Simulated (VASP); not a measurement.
```xyz
2
Lattice="0.0000 2.2461 2.2461 2.2461 0.0000 2.2461 2.2461 2.2461 0.0000" Properties=species:S:1:pos:R:3 pbc="T T T"
Nb     0.0000     0.0000     0.0000
C      2.2461     2.2461     2.2461
```

Calculation: PBEsol GGA, VASP's PBE PAW potentials (set 64) (plane waves; VASP). Settings: 520 eV cut-off, 14×14×14 Γ-centred mesh, first-order Methfessel-Paxton smearing of 0.10 eV, potentials Nb_sv C.

Problem. Give the stress tensor in GPa (positive for a compressed cell).

Solution. 
```
-8.92   0.00   0.00
 0.00  -8.92   0.00
 0.00   0.00  -8.92
```
The pressure is its mean diagonal, -8.92 GPa.

The compound is NbC in the rock salt structure. This cell is one point of a volume scan, at 1.03 of the reference volume. The electron count is odd and the run is not spin-polarised, which forces a metal.
